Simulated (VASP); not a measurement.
These are PBE GGA, VASP's PBE PAW potentials (set 64) (plane waves; VASP) values and carry that method's errors.

VASP ran on this input.

KPOINTS:
```
Automatic
0
gamma
  8 8 4
```

### INCAR
```
ALGO = Normal
EDIFF = 1E-7
ENCUT = 400
GGA = PE
ISIF = 2
ISMEAR = -5
LASPH = .True.
LCHARG = .True.
LMAXMIX = 4
LORBIT = 11
LREAL = .False.
LWAVE = .False.
NEDOS = 601
NELM = 100
PREC = Accurate
SYSTEM = ZrS2
```

File POSCAR:
```
ZrS2
1
    1.8431586760    -3.1924444960     0.0000000000
    1.8431586760     3.1924444960     0.0000000000
    0.0000000000     0.0000000000     6.3408382366
Zr S
1 2
Direct
  0.0000000000   1.0000000000   0.0000000000
  0.3333330000   0.6666670000   0.2283806159
  0.6666670000   0.3333330000   0.7716193841
```

POTCAR, in this order: Zr_sv S (PBE.64 set). Program: vasp_std.

The resulting files:

### OSZICAR
```
       N       E                     dE             d eps       ncg     rms          rms(c)
DAV:   1     0.159766434255E+03    0.15977E+03   -0.10476E+04  1120   0.112E+03
DAV:   2    -0.143149480451E+02   -0.17408E+03   -0.17293E+03  1448   0.287E+02
DAV:   3    -0.234087827417E+02   -0.90938E+01   -0.90820E+01  1976   0.636E+01
DAV:   4    -0.236167941096E+02   -0.20801E+00   -0.20798E+00  1584   0.819E+00
DAV:   5    -0.236215552983E+02   -0.47612E-02   -0.47611E-02  1800   0.107E+00    0.162E+01
DAV:   6    -0.214839952708E+02    0.21376E+01   -0.89324E+00  1312   0.166E+01    0.816E+00
DAV:   7    -0.214315389162E+02    0.52456E-01   -0.65455E-01  1744   0.482E+00    0.372E+00
DAV:   8    -0.214353666093E+02   -0.38277E-02   -0.85676E-02  1544   0.200E+00    0.679E-01
DAV:   9    -0.214363688106E+02   -0.10022E-02   -0.10729E-02  1624   0.712E-01    0.449E-01
DAV:  10    -0.214366231957E+02   -0.25439E-03   -0.17242E-03  1560   0.303E-01    0.148E-01
DAV:  11    -0.214366460830E+02   -0.22887E-04   -0.14963E-04  1512   0.819E-02    0.512E-02
DAV:  12    -0.214366810002E+02   -0.34917E-04   -0.68186E-05  1424   0.558E-02    0.296E-02
DAV:  13    -0.214366818870E+02   -0.88679E-06   -0.17939E-06  1688   0.818E-03    0.148E-02
DAV:  14    -0.214366832116E+02   -0.13246E-05   -0.31596E-06  1528   0.118E-02    0.223E-03
DAV:  15    -0.214366833312E+02   -0.11958E-06   -0.15881E-07  1248   0.254E-03    0.104E-03
DAV:  16    -0.214366833886E+02   -0.57408E-07   -0.15038E-08   936   0.794E-04
   1 F= -.21436683E+02 E0= -.21436683E+02  d E =0.000000E+00
```

OUTCAR:
```
------------------------ aborting loop because EDIFF is reached ----------------------------------------
  FORCE on cell =-STRESS in cart. coord.  units (eV):
  Direction    XX          YY          ZZ          XY          YZ          ZX
  --------------------------------------------------------------------------------------
  Total       -0.0463118     -0.0463118      0.0770729      0.0000000     -0.0000000      0.0000000
  in kB       -0.9943515     -0.9943515      1.6548155      0.0000000     -0.0000000      0.0000000
  external PRESSURE =      -0.1112958 kB  Pullay stress =       0.0000000 kB
  volume of cell :       74.62
      direct lattice vectors                 reciprocal lattice vectors
     1.843158676 -3.192444496  0.000000000     0.271273443 -0.156619794  0.000000000
     1.843158676  3.192444496  0.000000000     0.271273443  0.156619794  0.000000000
     0.000000000  0.000000000  6.340838237     0.000000000  0.000000000  0.157707855
 POSITION                                       TOTAL-FORCE (eV/Angst)
 -----------------------------------------------------------------------------------
      0.00000      0.00000      0.00000         0.000000      0.000000      0.000000
      1.84316      1.06415      1.44812         0.000000     -0.000000     -0.008595
      1.84316     -1.06415      4.89271        -0.000000      0.000000      0.008595
 -----------------------------------------------------------------------------------
    total drift:                                0.000000     -0.000000      0.000000
  FREE ENERGIE OF THE ION-ELECTRON SYSTEM (eV)
  ---------------------------------------------------
  free  energy   TOTEN  =       -21.4366833886 eV

  energy  without entropy=      -21.4366833886  energy(sigma->0) =      -21.43668339

 total charge

# of ion       s       p       d       tot
------------------------------------------
    1        2.171   6.021   1.422   9.613
    2        1.344   2.410   0.000   3.754
    3        1.344   2.410   0.000   3.754
--------------------------------------------------
tot          4.859  10.841   1.422  17.122
```
(Selected blocks of OUTCAR.)

### OUTCAR
```
 val. band max:        3.5604381080   @ k =   0.0000   0.0000   0.0000

 cond. band min:       4.6611733631   @ k =   0.5000   0.0000   0.5000


 Fermi energy:         3.5911004839

 k-point     1 :       0.0000    0.0000    0.0000
  band No.  band energies     occupation
      1     -45.3456      2.00000
      2     -23.4003      2.00000
      3     -23.2514      2.00000
      4     -23.2514      2.00000
      5      -8.8541      2.00000
      6      -7.5792      2.00000
      7      -0.4299      2.00000
      8       0.9360      2.00000
      9       0.9360      2.00000
     10       3.3789      2.00000
     11       3.5604      2.00000
     12       3.5604      2.00000
     13       5.2439      0.00000
     14       5.2440      0.00000
     15       6.0387      0.00000
     16       8.6825      0.00000

 k-point     2 :       0.1250    0.0000    0.0000
  band No.  band energies     occupation
      1     -45.3430      2.00000
      2     -23.3925      2.00000
      3     -23.2884      2.00000
      4     -23.2594      2.00000
      5      -8.7012      2.00000
      6      -7.6105      2.00000
      7      -0.2267      2.00000
      8       0.7494      2.00000
      9       1.0279      2.00000
     10       2.6524      2.00000
     11       3.1776      2.00000
     12       3.4983      2.00000
     13       5.3246      0.00000
     14       5.7098      0.00000
     15       6.2210      0.00000
     16       8.2555      0.00000

 k-point     3 :       0.2500    0.0000    0.0000
  band No.  band energies     occupation
      1     -45.3368      2.00000
      2     -23.3802      2.00000
      3     -23.3694      2.00000
      4     -23.2785      2.00000
      5      -8.3200      2.00000
      6      -7.6747      2.00000
      7       0.2122      2.00000
      8       0.6032      2.00000
      9       1.1980      2.00000
     10       1.2575      2.00000
     11       2.6971      2.00000
     12       3.2514      2.00000
     13       5.1231      0.00000
...
```

Without a dispersion term in the relaxation, distances and binding between the weakly bound layers, chains or molecules are unreliable, and so is what depends on them.

The compound is ZrS2 in the 1T layered structure. It was relaxed first, which changed the volume by +11 %.
